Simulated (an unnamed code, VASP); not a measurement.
# GeSe2: VASP beside the unnamed code, part 2 of 2

Wanted: the spread between two codes on one cell, functional and k mesh. The cell is generated by rule, not measured, and may not be a known phase. The cell is taken from a series of runs on this material, whose earlier steps may have relaxed, scaled, displaced or heated it; both programs get it as it stands. Other levels of theory on this material are compared in a session of their own.

VASP 6.6.1 and the unnamed code.

So far: Starting point; the unnamed code: zone-centre phonons, PBE.

## 3. VASP: zone-centre phonons, PBE

Level of this step: PBE; plane waves and PAW (Ge_d, Se); invented cell (VASP).

The same cell, functional, mesh and smearing now go to VASP, with its own data sets.

Lines of VASP's logs that name or quote its potential files are left out.

Contents of INCAR:

```
SYSTEM = GeSe2
PREC = Accurate
ENCUT = 500
EDIFF = 1E-08
NELM = 120
ISMEAR = 1
SIGMA = 0.2
LREAL = .FALSE.
ALGO = Normal
GGA = PE
NBANDS = 19
LORBIT = 11
LWAVE = .FALSE.
LCHARG = .FALSE.
ISIF = 2
IBRION = 8
LASPH = .TRUE.
GGA_COMPAT = .FALSE.
KPAR = 2
```

Contents of POSCAR:

```
GeSe2
1.0
    0.0000000000      3.2996480438      3.2996480438
    3.2996480438      0.0000000000      3.2996480438
    3.2996480438      3.2996480438      0.0000000000
Ge Se
1 2
Direct
    0.0000000000      0.0000000000      0.0000000000
    0.2500000000      0.2500000000      0.2500000000
    0.7500000000      0.7500000000      0.7500000000
```

Contents of KPOINTS:

```
Automatic mesh
0
Gamma
12 12 12
0 0 0
```

PAW data sets: Ge_d and Se (PBE family, release 64).

Run with:

```sh
> mpirun -np 2 vasp_std
```

Numbers of over 12 decimals in the logs are rounded to 6 here.

Log:

```text
[banner, memory and clock lines left out]
running    2 mpi-ranks, on    1 nodes
 distrk:  each k-point on    1 cores,    2 groups
 distr:  one band on    1 cores,    1 groups

 POSCAR found type information on POSCAR GeSe
 POSCAR found :  2 types and       3 ions
 LDA part: xc-table for (Slater+PW92), standard interpolation
 POSCAR, INCAR and KPOINTS ok, starting setup
 FFT: planning ... GRIDC
 FFT: planning ... GRID_SOFT
 FFT: planning ... GRID
 WAVECAR not read
 entering main loop
       N       E                     dE             d eps       ncg     rms          rms(c)
DAV:   1     0.189056170463E+03    0.18906E+03   -0.12279E+04  3193   0.234E+03
DAV:   2     0.142622024798E+02   -0.17479E+03   -0.16955E+03  3025   0.555E+02
DAV:   3    -0.984665396630E+01   -0.24109E+02   -0.23688E+02  3304   0.122E+02
DAV:   4    -0.107435995582E+02   -0.89695E+00   -0.89035E+00  3103   0.245E+01
DAV:   5    -0.107595529146E+02   -0.15953E-01   -0.15949E-01  3292   0.396E+00    0.361E+00
DAV:   6    -0.107235838675E+02    0.35969E-01   -0.99643E-02  3266   0.267E+00    0.221E+00
DAV:   7    -0.107235575247E+02    0.26343E-04   -0.26891E-02  3262   0.904E-01    0.629E-01
DAV:   8    -0.107239424564E+02   -0.38493E-03   -0.37434E-03  3255   0.638E-01    0.570E-02
DAV:   9    -0.107240983583E+02   -0.15590E-03   -0.35042E-04  3109   0.223E-01    0.442E-02
DAV:  10    -0.107241564921E+02   -0.58134E-04   -0.93516E-05  2943   0.569E-02    0.876E-03
DAV:  11    -0.107241596387E+02   -0.31466E-05   -0.10253E-05  3432   0.436E-02    0.347E-03
DAV:  12    -0.107241604103E+02   -0.77157E-06   -0.21514E-06  2952   0.800E-03    0.219E-03
DAV:  13    -0.107241604810E+02   -0.70767E-07   -0.28507E-07  3105   0.520E-03    0.368E-04
DAV:  14    -0.107241604998E+02   -0.18741E-07   -0.26478E-08  2472   0.102E-03    0.214E-04
DAV:  15    -0.107241605461E+02   -0.46304E-07   -0.37317E-09  1881   0.910E-04    0.314E-05
DAV:  16    -0.107241605502E+02   -0.41573E-08   -0.58102E-10  1677   0.318E-04
   1 F= -.10724161E+02 E0= -.10723926E+02  d E =-.703923E-03
 Linear response reoptimize wavefunctions to high precision
DAV:   1    -0.107241605473E+02    0.29859E-08   -0.12729E-10  1746   0.139E-04
DAV:   2    -0.107241605473E+02   -0.21828E-10   -0.26914E-11  1605   0.613E-05
 Linear response DOF=           2
 Linear response progress:
  Degree of freedom:   1/  2
       N       E                     dE             d eps       ncg     rms          rms(c)
RMM:   1    -0.190520210518E+00   -0.19052E+00    0.48473E+00  7105   0.478E+01
RMM:   2    -0.196518681306E+00   -0.59985E-02   -0.10416E-02 11494   0.677E-01    0.486E-02
RMM:   3    -0.196333201147E+00    0.18548E-03   -0.46400E-04 11947   0.174E-01    0.274E-02
RMM:   4    -0.196115436045E+00    0.21777E-03   -0.60430E-05 12497   0.634E-02    0.611E-03
RMM:   5    -0.196099920111E+00    0.15516E-04   -0.10165E-05 13011   0.233E-02    0.124E-03
RMM:   6    -0.196108865251E+00   -0.89451E-05   -0.21682E-06 12966   0.871E-03    0.600E-04
RMM:   7    -0.196114316890E+00   -0.54516E-05   -0.53943E-07 12929   0.371E-03    0.245E-04
RMM:   8    -0.196114135765E+00    0.18112E-06   -0.51388E-07 12540   0.183E-03    0.111E-04
RMM:   9    -0.196115493727E+00   -0.13580E-05   -0.18277E-06 13042   0.880E-04    0.405E-05
RMM:  10    -0.196116037535E+00   -0.54381E-06   -0.13479E-06 13207   0.490E-04    0.213E-05
RMM:  11    -0.196116380537E+00   -0.34300E-06   -0.99967E-07 13197   0.295E-04    0.511E-06
RMM:  12    -0.196116370345E+00    0.10192E-07   -0.70387E-07 13453   0.192E-04    0.713E-06
RMM:  13    -0.196116407846E+00   -0.37501E-07   -0.49869E-07 13220   0.134E-04    0.665E-06
RMM:  14    -0.196116596890E+00   -0.18904E-06   -0.34602E-07 12990   0.107E-04    0.420E-06
RMM:  15    -0.196116571737E+00    0.25152E-07   -0.23343E-07 13012   0.805E-05    0.214E-06
RMM:  16    -0.196116544654E+00    0.27083E-07   -0.18306E-07 12054   0.670E-05    0.527E-07
RMM:  17    -0.196116558520E+00   -0.13866E-07   -0.13124E-07 10676   0.574E-05    0.296E-07
RMM:  18    -0.196116575222E+00   -0.16702E-07   -0.10208E-07 11890   0.518E-05    0.786E-07
RMM:  19    -0.196116600474E+00   -0.25252E-07   -0.70992E-08 12659   0.483E-05    0.216E-06
RMM:  20    -0.196116567196E+00    0.33278E-07   -0.56008E-08 12331   0.457E-05    0.167E-07
RMM:  21    -0.196116572647E+00   -0.54514E-08   -0.40575E-08  8490   0.418E-05    0.100E-07
 first order change of Fermi-energy   0.37318E-03
 force on displaced ion       1 direction 1 :  -0.827   0.000   0.000
 Linear response progress:
  Degree of freedom:   2/  2
       N       E                     dE             d eps       ncg     rms          rms(c)
RMM:   1    -0.841817229393E-01   -0.84182E-01    0.61757E-02 22823   0.128E+00
RMM:   2    -0.831003756091E-01    0.10813E-02   -0.32591E-03 18801   0.293E-01    0.464E-02
RMM:   3    -0.831969903296E-01   -0.96615E-04   -0.70312E-05 20286   0.499E-02    0.250E-02
RMM:   4    -0.832918027212E-01   -0.94812E-04   -0.95595E-06 20258   0.239E-02    0.385E-03
RMM:   5    -0.832909100354E-01    0.89269E-06   -0.21912E-07 21017   0.599E-03    0.151E-03
RMM:   6    -0.832868654542E-01    0.40446E-05    0.14886E-08 20023   0.113E-03    0.749E-04
RMM:   7    -0.832861625607E-01    0.70289E-06    0.13012E-08 21004   0.448E-04    0.365E-04
RMM:   8    -0.832862473389E-01   -0.84778E-07   -0.16394E-09 20889   0.332E-04    0.526E-05
RMM:   9    -0.832861916217E-01    0.55717E-07   -0.48372E-09 20623   0.108E-04    0.127E-05
RMM:  10    -0.832861345540E-01    0.57068E-07   -0.46076E-09 21468   0.632E-05    0.668E-06
RMM:  11    -0.832861489331E-01   -0.14379E-07   -0.16527E-08 20640   0.500E-05    0.780E-07
RMM:  12    -0.832861489595E-01   -0.26428E-10   -0.19435E-09 18517   0.426E-05    0.376E-07
 first order change of Fermi-energy   0.28423E-04
 force on displaced ion       2 direction 1 :  -1.364   0.000   0.000
 Linear response finished
```

From OUTCAR (step 3):

```text
ion  position               nearest neighbor table
   1  0.000  0.000  0.000-
   2  0.250  0.250  0.250-
   3  0.750  0.750  0.750-

  LATTYP: Found a face centered cubic cell.
 ALAT       =     6.5992960876

 Subroutine GETGRP returns: Found 48 space group operations
 (whereof 48 operations were pure point group operations)

The static configuration has the point symmetry O_h .

 Found     72 irreducible k-points:

   k-points           NKPTS =     72   k-points in BZ     NKDIM =     72   number of bands    NBANDS=     19

   dimension x,y,z NGX =    36 NGY =   36 NGZ =   36
   dimension x,y,z NGXF=    72 NGYF=   72 NGZF=   72

   ENCUT  =  500.0 eV  36.75 Ry    6.06 a.u.   8.51  8.51  8.51*2*pi/ulx,y,z

   NELECT =      26.0000    total number of electrons

 k-points in reciprocal lattice and weights: Automatic mesh
   0.00000000  0.00000000  0.00000000       0.001
   0.08333333  0.00000000  0.00000000       0.005
   0.16666667  0.00000000  0.00000000       0.005
   0.25000000  0.00000000  0.00000000       0.005
   0.33333333  0.00000000  0.00000000       0.005
   0.41666667  0.00000000  0.00000000       0.005
   0.50000000  0.00000000  0.00000000       0.002
   0.08333333  0.08333333  0.00000000       0.003
   0.16666667  0.08333333  0.00000000       0.014
[...]
-0.33333333  0.50000000  0.16666667       0.007
  -0.25000000  0.50000000  0.25000000       0.003

 average (electrostatic) potential at core
       1 -75.4916       2 -54.7260       3 -54.7260

  Total        0.0114577      0.0114577      0.0114577     -0.0000000      0.0000000     -0.0000000
  in kB        0.2554905      0.2554905      0.2554905     -0.0000000      0.0000000     -0.0000000
  external PRESSURE =       0.2554905 kB  Pullay stress =       0.0000000 kB

  energy-cutoff  :      500.00
  volume of cell :       71.85
      direct lattice vectors                 reciprocal lattice vectors
     0.000000000  3.299648044  3.299648044    -0.151531313  0.151531313  0.151531313
     3.299648044  0.000000000  3.299648044     0.151531313 -0.151531313  0.151531313
     3.299648044  3.299648044  0.000000000     0.151531313  0.151531313 -0.151531313

 POSITION                                       TOTAL-FORCE (eV/Angst)
 -----------------------------------------------------------------------------------
      0.00000      0.00000      0.00000         0.000000      0.000000      0.000000
      1.64982      1.64982      1.64982         0.000000      0.000000      0.000000
      4.94947      4.94947      4.94947        -0.000000     -0.000000     -0.000000
 -----------------------------------------------------------------------------------
    total drift:                               -0.000000      0.000000      0.000000

 Eigenvectors and eigenvalues of the dynamical matrix
 ----------------------------------------------------

   1 f  =    2.658191 THz    16.701904 2PiTHz   88.667694 cm-1    10.993388 meV
             X         Y         Z           dx          dy          dz
      0.000000  0.000000  0.000000    -0.000000    0.000000   -0.000000
      1.649824  1.649824  1.649824    -0.279910    0.321135    0.564378
      4.949472  4.949472  4.949472     0.279910   -0.321135   -0.564378

   2 f  =    2.658191 THz    16.701904 2PiTHz   88.667694 cm-1    10.993388 meV
             X         Y         Z           dx          dy          dz
      0.000000  0.000000  0.000000    -0.000000   -0.000000   -0.000000
      1.649824  1.649824  1.649824    -0.373570    0.423052   -0.425996
      4.949472  4.949472  4.949472     0.373570   -0.423052    0.425996

   3 f  =    2.658191 THz    16.701904 2PiTHz   88.667694 cm-1    10.993388 meV
             X         Y         Z           dx          dy          dz
      0.000000  0.000000  0.000000     0.000000    0.000000    0.000000
      1.649824  1.649824  1.649824     0.531127    0.466797   -0.002192
      4.949472  4.949472  4.949472    -0.531127   -0.466797    0.002192

   4 f  =    2.039782 THz    12.816328 2PiTHz   68.039805 cm-1     8.435857 meV
             X         Y         Z           dx          dy          dz
      0.000000  0.000000  0.000000    -0.221972   -0.787314    0.015730
      1.649824  1.649824  1.649824     0.110308    0.391254   -0.007817
      4.949472  4.949472  4.949472     0.110308    0.391254   -0.007817

   5 f  =    2.039782 THz    12.816328 2PiTHz   68.039805 cm-1     8.435857 meV
             X         Y         Z           dx          dy          dz
      0.000000  0.000000  0.000000    -0.058960    0.000320   -0.816031
      1.649824  1.649824  1.649824     0.029300   -0.000159    0.405524
      4.949472  4.949472  4.949472     0.029300   -0.000159    0.405524

   6 f  =    2.039782 THz    12.816328 2PiTHz   68.039805 cm-1     8.435857 meV
             X         Y         Z           dx          dy          dz
      0.000000  0.000000  0.000000    -0.785261    0.222528    0.056824
      1.649824  1.649824  1.649824     0.390233   -0.110585   -0.028239
      4.949472  4.949472  4.949472     0.390233   -0.110585   -0.028239

   7 f/i=    0.034138 THz     0.214497 2PiTHz    1.138731 cm-1     0.141185 meV
             X         Y         Z           dx          dy          dz
      0.000000  0.000000  0.000000    -0.035253   -0.044508    0.572183
      1.649824  1.649824  1.649824    -0.035469   -0.044781    0.575698
      4.949472  4.949472  4.949472    -0.035469   -0.044781    0.575698

   8 f/i=    0.034138 THz     0.214497 2PiTHz    1.138731 cm-1     0.141185 meV
             X         Y         Z           dx          dy          dz
      0.000000  0.000000  0.000000    -0.497862   -0.282801   -0.052672
      1.649824  1.649824  1.649824    -0.500920   -0.284538   -0.052995
      4.949472  4.949472  4.949472    -0.500920   -0.284538   -0.052995

   9 f/i=    0.034138 THz     0.214497 2PiTHz    1.138731 cm-1     0.141185 meV
             X         Y         Z           dx          dy          dz
      0.000000  0.000000  0.000000     0.285496   -0.498658   -0.021199
      1.649824  1.649824  1.649824     0.287249   -0.501721   -0.021329
      4.949472  4.949472  4.949472     0.287249   -0.501721   -0.021329

 ELASTIC MODULI CONTR FROM IONIC RELAXATION (kBar)
 Direction    XX          YY          ZZ          XY          YZ          ZX
 --------------------------------------------------------------------------------
 XX          -0.0000     -0.0000     -0.0000      0.0000      0.0000     -0.0000
 YY          -0.0000     -0.0000     -0.0000      0.0000      0.0000     -0.0000
 ZZ          -0.0000     -0.0000     -0.0000     -0.0000      0.0000     -0.0000
 XY           0.0000      0.0000     -0.0000   -173.7578      0.0000     -0.0000
 YZ           0.0000      0.0000      0.0000      0.0000   -173.7578      0.0000
 ZX          -0.0000     -0.0000     -0.0000     -0.0000      0.0000   -173.7578
 --------------------------------------------------------------------------------
```

## 4. Side by side

Known differences besides the potentials themselves: the data sets hold 46 valence electrons in the unnamed code (on its PAW soft_1 files) and 26 in VASP; the cutoff is 420 eV in the unnamed code and 500 eV in VASP. Total energies have different zeros and are not compared.

Compared:

```tsv
quantity	unnamed code	VASP	difference
optical mode 1 to 3 (cm⁻¹)	68.6	68.0	+0.84 %
optical mode 4 to 6 (cm⁻¹)	88.3	88.7	-0.39 %
```

Modes are paired by rising frequency, not by their patterns, so a pair may set unlike modes beside each other; they are those without the splitting of longitudinal modes.

## 5. Summary of results

| Quantity | Value |
| --- | --- |
| r.m.s. difference of the optical zone-centre modes, each program's sorted by frequency (zone-centre phonons, PBE) | 0.47 cm⁻¹ |
| difference in optical mode 1 to 3 (zone-centre phonons, PBE) | +0.8 % |

In words: The r.m.s. difference of the optical zone-centre modes, each program's sorted by frequency is 0.47 cm⁻¹ (zone-centre phonons, PBE). The data sets hold unlike numbers of valence electrons (46 in the unnamed code and 26 in VASP), so part of the differences may come from the potentials. Among the rows given in per cent, the largest difference of the zone-centre phonons, PBE pair is in optical mode 1 to 3, +0.8 %. 4 further pairs of this series are not shown here. How closely two codes agree says nothing of how well the functional describes the real material.

[Lines on the potential files, build, host, timing and source positions are cut from VASP's logs without a mark.]

[Logs are printed without paths, hosts, clocks, repeated set-up lines and the standing remarks that a program may print on its own settings, such as how far it seeks lower states.]

[Hosts, paths, dates, database ids (printed as entryN), source tags and the programs' standing remarks are cut or masked in the printed files.]

[VASP runs that did not converge can be left out without a line of their own.]
